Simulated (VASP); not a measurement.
Relaxed, unreconstructed slabs of CaSe (rock salt). Calculation: PBEsol GGA, VASP's PBE PAW potentials (set 64) (plane waves; VASP 6.6.1).

Slab and bulk use different k-meshes, so the surface energy is good to a few per cent at best.

Question: Order the faces (100) [8 atoms], (110) [12 atoms] by surface energy, lowest first.

Answer: (100) [8 atoms] (0.43 J/m²), (110) [12 atoms] (0.87 J/m²)

Runs of the series that failed, ran out of time, didn't relax or are held back are left out, and each face is given by its thickest slab.

The cell is a thin slab with vacuum, built from CaSe (rock salt).
